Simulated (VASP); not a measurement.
## Li3TmCu2: single point with PBE

Li3TmCu2:

```
Li Tm Cu
1.0
     4.10115    0.00000    0.00000
    -2.05058    3.55170    0.00000
     0.00000    0.00000    6.50672
Li Tm Cu
3 1 2
Direct
  0.33330 0.66670 0.64300
  0.66670 0.33330 0.35700
  0.00000 0.00000 0.50000
  0.00000 0.00000 0.00000
  0.33330 0.66670 0.24612
  0.66670 0.33330 0.75388
```

The cell was built by a generator and needn't be a form met in nature.

* Program: VASP 6.6.1
* Task: single point
* Functional: PBE
* Potentials or basis: VASP PAW PBE potentials, release 64 (Li_sv, Tm, Cu)
* Cutoff: 520 eV
* k mesh: 6 × 6 × 4
* Occupations: fermi-dirac, width 0.1 eV
* Spin: collinear spin, twin_end start
* Starting moments: [-0.0, -0.0, -0.0, 1.5, -0.0, -0.0] μB
* Dipole correction: no
* Further INCAR settings: ALGO = Normal; EDIFF = 1e-07; NBANDS = 40

```yaml
Largest_force: 0.217 eV/Å
Band_gap_on_the_k_mesh: none (metal or under the smearing width)
Net_moment: 1.34 μB per cell
Site_moments: Li -0.00; Tm +1.35; Cu -0.00 μB
Valence_electrons_inside_the_program's_atomic_spheres: Li 2.12, 2.11; Tm 21.03; Cu 9.98
```

Forces on the atoms (eV/Å):
```
Li   0.001 -0.001  0.078
Li  -0.001  0.001 -0.078
Li   0.000  0.000  0.000
Tm   0.000  0.000  0.000
Cu   0.001 -0.001  0.217
Cu  -0.001  0.001 -0.217
```

Levels at points of the mesh, in eV from the Fermi level:
Spin up:
| k point | band 26 | band 27 | band 28 | band 29 | band 30 | band 31 |
| --- | --- | --- | --- | --- | --- | --- |
| (0.00, 0.00, 0.00) | -1.21 | -1.20 | 1.68 | 1.68 | 3.42 | 3.90 |
| (0.50, 0.00, 0.00) | -1.21 | -1.20 | -0.17 | 0.52 | 0.78 | 1.07 |
| (0.50, 0.50, 0.00) | -1.21 | -1.20 | -0.17 | 0.52 | 0.78 | 1.07 |
| (0.00, 0.00, 0.50) | -1.20 | 0.32 | 1.84 | 1.97 | 1.97 | 3.43 |
| (0.50, 0.00, 0.50) | -1.21 | -1.21 | -1.16 | 0.40 | 0.68 | 2.14 |
| (0.50, 0.50, 0.50) | -1.21 | -1.21 | -1.16 | 0.40 | 0.68 | 2.14 |
Spin down:
```tsv
k point	band 23	band 24	band 25	band 26	band 27	band 28	band 29	band 30	band 31	band 32
(0.00, 0.00, 0.00)	-0.53	-0.52	-0.07	-0.04	-0.04	1.72	1.72	3.49	3.99	3.99
(0.50, 0.00, 0.00)	-0.53	-0.52	-0.21	-0.06	-0.01	0.05	0.54	0.83	1.12	1.78
(0.50, 0.50, 0.00)	-0.53	-0.52	-0.21	-0.06	-0.01	0.05	0.54	0.83	1.12	1.78
(0.00, 0.00, 0.50)	-0.52	-0.07	-0.04	-0.04	0.35	1.87	2.02	2.02	3.48	3.48
(0.50, 0.00, 0.50)	-0.55	-0.52	-0.50	-0.03	-0.03	0.01	0.40	0.71	2.18	3.33
(0.50, 0.50, 0.50)	-0.55	-0.52	-0.50	-0.03	-0.03	0.01	0.40	0.71	2.18	3.33
```

It took 41 min on 1 thread of AMD EPYC 7571, on a shared host, peak memory 0.43 GiB.

Caveat: the magnetic or orbital state may not be the lowest; spin-orbit coupling is left out, which moves the levels of the heavy elements; without U or exact exchange the f levels are misplaced, which can close gaps and shift moments and volumes. The state reached can hang on the start; a lower one may exist.
